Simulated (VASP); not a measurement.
Method: PBE GGA, VASP's PBE PAW potentials (set 64) (plane waves; VASP 6.6.1).

The input files of a VASP run:

File KPOINTS:
```
kpoints
0
gamma
  4 5 1
```

**INCAR**
```
SYSTEM = TlCl(110) slab
PREC = Normal
ENCUT = 400
EDIFF = 1E-6
NELM = 100
ALGO = Normal
LREAL = .FALSE.
LASPH = .TRUE.
ISMEAR = 0
SIGMA = 0.05
GGA = PE
LMAXMIX = 4
LWAVE = .FALSE.
LCHARG = .FALSE.
NELMIN = 4
LDIPOL = .TRUE.
IDIPOL = 3
DIPOL = 0.5 0.5 0.5
LVHAR = .TRUE.
LORBIT = 11
```

### POSCAR
```
TlCl(110) slab
1
    5.5064428691     0.0000000000     0.0000000000
    0.0000000000     3.8936431500     0.0000000000
    0.0000000000     0.0000000000    26.2224292930
Tl Cl
4 4
Direct
  0.2500000000   1.0000000000   0.3447951880
  0.7500000000   0.0000000000   0.4442494430
  0.2500000000   0.0000000000   0.5557505570
  0.7500000000   0.0000000000   0.6552048120
  0.7500000000   0.5000000000   0.3464625198
  0.2500000000   0.5000000000   0.4421386292
  0.7500000000   0.5000000000   0.5578613708
  0.2500000000   0.5000000000   0.6535374802
```

POTCAR, in this order: Tl_d Cl (PBE.64 set). Program: vasp_std. Read from the step before: WAVECAR.

The resulting files:

OSZICAR:
```
       N       E                     dE             d eps       ncg     rms          rms(c)
DAV:   1    -0.237732066677E+02   -0.23773E+02   -0.53139E-05   872   0.212E-02    0.845E-03
DAV:   2    -0.237732033703E+02    0.32974E-05   -0.10104E-05   824   0.111E-02    0.484E-03
DAV:   3    -0.237732028768E+02    0.49350E-06   -0.16945E-06   664   0.440E-03    0.340E-03
DAV:   4    -0.237732027175E+02    0.15924E-06   -0.34025E-07   576   0.231E-03
   1 F= -.23773203E+02 E0= -.23773203E+02  d E =-.245125E-12
```

### OUTCAR
```
------------------------ aborting loop because EDIFF is reached ----------------------------------------
  FORCE on cell =-STRESS in cart. coord.  units (eV):
  Direction    XX          YY          ZZ          XY          YZ          ZX
  --------------------------------------------------------------------------------------
  Total       -1.1817162     -0.3395024     -0.1843477      0.0000000      0.0000000      0.0000000
  in kB       -3.3676238     -0.9675049     -0.5253493      0.0000000      0.0000000      0.0000000
  external PRESSURE =      -1.6201593 kB  Pullay stress =       0.0000000 kB
  volume of cell :      562.21
      direct lattice vectors                 reciprocal lattice vectors
     5.506442869  0.000000000  0.000000000     0.181605444  0.000000000  0.000000000
     0.000000000  3.893643150  0.000000000     0.000000000  0.256828878  0.000000000
     0.000000000  0.000000000 26.222429293     0.000000000  0.000000000  0.038135292
 POSITION                                       TOTAL-FORCE (eV/Angst)
 -----------------------------------------------------------------------------------
      1.37661      0.00000      9.04137         0.000000      0.000000     -0.004175
      4.12983      0.00000     11.64930         0.000000      0.000000      0.025664
      1.37661      0.00000     14.57313        -0.000000      0.000000     -0.025664
      4.12983      0.00000     17.18106         0.000000      0.000000      0.004175
      4.12983      1.94682      9.08509         0.000000      0.000000      0.000943
      1.37661      1.94682     11.59395         0.000000     -0.000000     -0.011759
      4.12983      1.94682     14.62848         0.000000      0.000000      0.011759
      1.37661      1.94682     17.13734         0.000000     -0.000000     -0.000943
 -----------------------------------------------------------------------------------
    total drift:                                0.000000      0.000000      0.000000
  FREE ENERGIE OF THE ION-ELECTRON SYSTEM (eV)
  ---------------------------------------------------
  free  energy   TOTEN  =       -23.7732027175 eV

  energy  without entropy=      -23.7732027175  energy(sigma->0) =      -23.77320272

 total charge

# of ion       s       p       d       tot
------------------------------------------
    1        1.307   0.111   9.667  11.086
    2        1.313   0.116   9.668  11.097
    3        1.313   0.116   9.668  11.097
    4        1.307   0.111   9.667  11.086
    5        1.601   3.492   0.000   5.093
    6        1.602   3.493   0.000   5.095
    7        1.602   3.493   0.000   5.095
    8        1.601   3.492   0.000   5.093
--------------------------------------------------
tot         11.646  14.424  38.670  64.740
```
(Selected blocks of OUTCAR.)

The cell is a thin slab with vacuum, built from TlCl (CsCl type): (110) face.
